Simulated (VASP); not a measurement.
Calculation: optB88-vdW, VASP's PBE PAW potentials (set 64) (plane waves; VASP).

VASP input:

### KPOINTS
```
kpoints
0
Gamma
 10 10 5
```

File POSCAR:
```
TiSe2
1.0
  1.7575549695  -3.0441745746   0.0000000000
  1.7575549695   3.0441745746   0.0000000000
  0.0000000000   0.0000000000   5.9656960301
Ti Se
1 2
Direct
  0.0000000000   0.0000000000   0.0000000000
  0.3333330000   0.6666670000   0.2562095882
  0.6666670000   0.3333330000   0.7437904118
```

### INCAR
```
! general
SYSTEM  =TiSe2
PREC    =Accurate
ENCUT   =520   ! plane-wave cut-off (eV)
LREAL   =.False.   ! projection in real space or not
LASPH   =.True.   ! aspherical one-centre terms

! electronic loop
EDIFF   =1E-7   ! SCF stop (eV)
NELM    =100   ! most electronic steps
ALGO    =Normal   ! blocked Davidson
LMAXMIX =4   ! l cut-off of mixed one-centre charges

! smearing
ISMEAR  =1
SIGMA   =0.1   ! width (eV)

! functional
GGA     =BO
LUSE_VDW=.True.
AGGAC   =0.0
PARAM1  =0.1833333333
PARAM2  =0.22

! ions
IBRION  =2
NSW     =30
ISIF    =4   ! ions and shape, fixed volume
EDIFFG  =-0.01

! output
LWAVE   =.False.
LCHARG  =.False.
```

POTCAR, in this order: Ti_sv Se (PBE.64 set). Program: vasp_std.

Output

### OSZICAR
```
       N       E                     dE             d eps       ncg     rms          rms(c)
DAV:   1     0.208258774947E+03    0.20826E+03   -0.11835E+04  1856   0.149E+03
DAV:   2     0.645188517975E+01   -0.20181E+03   -0.19965E+03  2000   0.370E+02
DAV:   3    -0.143754276161E+02   -0.20827E+02   -0.20433E+02  2928   0.105E+02
DAV:   4    -0.149623659600E+02   -0.58694E+00   -0.58672E+00  2288   0.184E+01
DAV:   5    -0.149870757506E+02   -0.24710E-01   -0.24708E-01  2960   0.313E+00    0.124E+01
DAV:   6    -0.138907894305E+02    0.10963E+01   -0.49893E+01  2592   0.490E+01    0.123E+01
DAV:   7    -0.123413633189E+02    0.15494E+01   -0.34038E+01  2656   0.377E+01    0.507E+00
DAV:   8    -0.120684857399E+02    0.27288E+00   -0.39970E+00  2352   0.145E+01    0.194E+00
DAV:   9    -0.120317345022E+02    0.36751E-01   -0.29875E-01  2328   0.420E+00    0.552E-01
DAV:  10    -0.120312087199E+02    0.52578E-03   -0.34956E-02  2384   0.140E+00    0.221E-01
DAV:  11    -0.120315564655E+02   -0.34775E-03   -0.11786E-02  2408   0.727E-01    0.152E-01
DAV:  12    -0.120311775646E+02    0.37890E-03   -0.20956E-03  2424   0.313E-01    0.408E-02
DAV:  13    -0.120311745137E+02    0.30508E-05   -0.47253E-05  2280   0.537E-02    0.244E-02
DAV:  14    -0.120311652491E+02    0.92646E-05   -0.60385E-05  2824   0.477E-02    0.397E-03
DAV:  15    -0.120311654088E+02   -0.15974E-06   -0.13680E-06  1896   0.952E-03    0.134E-03
DAV:  16    -0.120311653923E+02    0.16566E-07   -0.16109E-07  1736   0.281E-03
   1 F= -.12031165E+02 E0= -.12031365E+02  d E =-.120312E+02
       N       E                     dE             d eps       ncg     rms          rms(c)
DAV:   1    -0.120351761479E+02   -0.40107E-02   -0.33190E-01  1856   0.302E+00    0.200E-01
DAV:   2    -0.120363577096E+02   -0.11816E-02   -0.14090E-02  1968   0.731E-01    0.126E-01
DAV:   3    -0.120363401900E+02    0.17520E-04   -0.66475E-04  2864   0.193E-01    0.765E-02
DAV:   4    -0.120363234088E+02    0.16781E-04   -0.26179E-04  2472   0.102E-01    0.618E-02
DAV:   5    -0.120363133051E+02    0.10104E-04   -0.84061E-05  2272   0.745E-02    0.696E-03
DAV:   6    -0.120363125144E+02    0.79068E-06   -0.77515E-06  2032   0.224E-02    0.433E-03
DAV:   7    -0.120363124567E+02    0.57722E-07   -0.40224E-07  2344   0.496E-03
   2 F= -.12036312E+02 E0= -.12036554E+02  d E =-.514706E-02
       N       E                     dE             d eps       ncg     rms          rms(c)
DAV:   1    -0.120367543248E+02   -0.44181E-03   -0.11942E-01  1856   0.181E+00    0.121E-01
DAV:   2    -0.120371811463E+02   -0.42682E-03   -0.50776E-03  1976   0.438E-01    0.748E-02
DAV:   3    -0.120371743548E+02    0.67915E-05   -0.24496E-04  2864   0.116E-01    0.454E-02
DAV:   4    -0.120371678339E+02    0.65209E-05   -0.94008E-05  2472   0.610E-02    0.368E-02
DAV:   5    -0.120371637172E+02    0.41167E-05   -0.29830E-05  2232   0.442E-02    0.428E-03
DAV:   6    -0.120371633535E+02    0.36373E-06   -0.28953E-06  2008   0.135E-02    0.262E-03
DAV:   7    -0.120371633041E+02    0.49398E-07   -0.12051E-07  1352   0.298E-03
   3 F= -.12037163E+02 E0= -.12037420E+02  d E =-.599791E-02
       N       E                     dE             d eps       ncg     rms          rms(c)
DAV:   1    -0.120404138183E+02   -0.32505E-02   -0.15009E-01  1856   0.434E+00    0.337E-01
DAV:   2    -0.120396045898E+02    0.80923E-03   -0.28029E-02  2032   0.120E+00    0.293E-01
DAV:   3    -0.120385044359E+02    0.11002E-02   -0.12649E-02  2488   0.785E-01    0.132E-01
DAV:   4    -0.120381255757E+02    0.37886E-03   -0.17507E-03  2296   0.281E-01    0.288E-02
DAV:   5    -0.120381193684E+02    0.62072E-05   -0.88227E-05  2032   0.782E-02    0.102E-02
DAV:   6    -0.120381189865E+02    0.38191E-06   -0.61923E-06  2488   0.199E-02    0.376E-03
DAV:   7    -0.120381189521E+02    0.34384E-07   -0.77668E-07  2176   0.742E-03
   4 F= -.12038119E+02 E0= -.12038348E+02  d E =-.955648E-03
       N       E                     dE             d eps       ncg     rms          rms(c)
DAV:   1    -0.120406345443E+02   -0.25156E-02   -0.14548E-01  1856   0.428E+00    0.331E-01
DAV:   2    -0.120398518483E+02    0.78270E-03   -0.26863E-02  2032   0.117E+00    0.288E-01
DAV:   3    -0.120387957350E+02    0.10561E-02   -0.12144E-02  2504   0.770E-01    0.130E-01
DAV:   4    -0.120384288968E+02    0.36684E-03   -0.16942E-03  2304   0.277E-01    0.282E-02
DAV:   5    -0.120384228971E+02    0.59997E-05   -0.85223E-05  2016   0.768E-02    0.997E-03
DAV:   6    -0.120384225345E+02    0.36259E-06   -0.60096E-06  2496   0.196E-02    0.369E-03
DAV:   7    -0.120384225021E+02    0.32412E-07   -0.73497E-07  2176   0.721E-03
   5 F= -.12038423E+02 E0= -.12038622E+02  d E =-.125920E-02
```

File OUTCAR:
```
------------------------ aborting loop because EDIFF is reached ----------------------------------------
  FORCE on cell =-STRESS in cart. coord.  units (eV):
  Direction    XX          YY          ZZ          XY          YZ          ZX
  --------------------------------------------------------------------------------------
  Total        0.5827756      0.5827756      0.5891707      0.0000000      0.0000000      0.0000000
  in kB       14.6265655     14.6265663     14.7870695      0.0000000      0.0000000      0.0000000
  external PRESSURE =      14.6800671 kB  Pullay stress =       0.0000000 kB
  volume of cell :       63.84
      direct lattice vectors                 reciprocal lattice vectors
     1.763535636 -3.054533402 -0.000000000     0.283521348 -0.163691122  0.000000000
     1.763535636  3.054533402  0.000000000     0.283521348  0.163691122 -0.000000000
     0.000000000  0.000000000  5.925301775     0.000000000 -0.000000000  0.168767776
  FREE ENERGIE OF THE ION-ELECTRON SYSTEM (eV)
  ---------------------------------------------------
  free  energy   TOTEN  =       -12.0384225021 eV

  energy  without entropy=      -12.0390197471  energy(sigma->0) =      -12.03862158

 reached required accuracy - stopping structural energy minimisation
```
(Selected blocks of OUTCAR.)

File CONTCAR:
```
TiSe2
   1.00000000000000
     1.7635356359517058   -3.0545334018649912   -0.0000000000000000
     1.7635356359517058    3.0545334018649912    0.0000000000000000
     0.0000000000000000    0.0000000000000000    5.9253017745486529
  Ti              Se
     1     2
Direct
     0.0000000000000000    0.0000000000000000    1.0000000000000000
     0.3333330000000032    0.6666669999999968    0.2606747820927623
     0.6666669999999968    0.3333330000000032    0.7393252179072377
```

The compound is TiSe2 in the 1T layered structure. This cell is one point of a volume scan, at 0.97 of the reference volume. Symmetry was kept, so distortions that lower it aren't found.
